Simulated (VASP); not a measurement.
VASP ran on this input.

### KPOINTS
```
Automatic mesh
0
Gamma
6 6 6
0 0 0
```

File POSCAR:
```
AsP
1
    0.0000000000     2.7771410000     2.7771410000
    2.7771410000     0.0000000000     2.7771410000
    2.7771410000     2.7771410000     0.0000000000
P As
1 1
Direct
  0.2500000000   0.2500000000   0.2500000000
  0.0000000000   0.0000000000   0.0000000000
```

INCAR:
```
SYSTEM = AsP
PREC = Accurate
ENCUT = 400
EDIFF = 1E-6
NELM = 100
ALGO = Normal
LREAL = .FALSE.
LASPH = .TRUE.
ISMEAR = 0
SIGMA = 0.05
GGA = PE
LMAXMIX = 4
LWAVE = .FALSE.
LCHARG = .FALSE.
ISIF = 2
IBRION = 0
NSW = 3
TEBEG = 300
```

POTCAR, in this order: P As (PBE.64 set). Program: vasp_std.

The resulting files:

standard output:
```
 POSCAR found type information on POSCAR P As
 POSCAR found :  2 types and       2 ions
 Reading from existing POTCAR

 -----------------------------------------------------------------------------
|                                                                             |
|     EEEEEEE  RRRRRR   RRRRRR   OOOOOOO  RRRRRR      ###     ###     ###     |
|     E        R     R  R     R  O     O  R     R     ###     ###     ###     |
|     E        R     R  R     R  O     O  R     R     ###     ###     ###     |
|     EEEEE    RRRRRR   RRRRRR   O     O  RRRRRR       #       #       #      |
|     E        R   R    R   R    O     O  R   R                               |
|     E        R    R   R    R   O     O  R    R      ###     ###     ###     |
|     EEEEEEE  R     R  R     R  OOOOOOO  R     R     ###     ###     ###     |
|                                                                             |
|     Fatal error! IBRION=0, but no entry for POTIM on file INCAR. MUST       |
|     be specified!                                                           |
|                                                                             |
|       ---->  I REFUSE TO CONTINUE WITH THIS SICK JOB ... BYE!!! <----       |
|                                                                             |
 -----------------------------------------------------------------------------
```

Q: Read input and log: which fault does this run have?
A. molecular dynamics (IBRION = 0) was asked for without POTIM
B. a metal was run with a tiny SIGMA on a coarse mesh
C. ICHARG = 11 asks for a fixed density, but there is no CHGCAR
D. Methfessel-Paxton smearing was used on a material with a gap

A: A, molecular dynamics (IBRION = 0) was asked for without POTIM. VASP stops with an error: Fatal error! IBRION=0, but no entry for POTIM on file INCAR. MUST be specified! ----> I REFUSE TO CONTINUE WITH THIS SICK JOB ... BYE!!! <----

To mend it, set POTIM to the time step in fs (1 to 2 fs suits most solids). The plain static run on this cell (PBE GGA, plane waves, VASP's PBE PAW potentials (set 64)) converges, and its OSZICAR ends with
```
   1 F= -.88183831E+01 E0= -.88157469E+01  d E =-.527241E-02
```

The structure was generated: AsP was put into the zincblende type (F-43m), which need not be its known phase. The cell was not relaxed at this level.
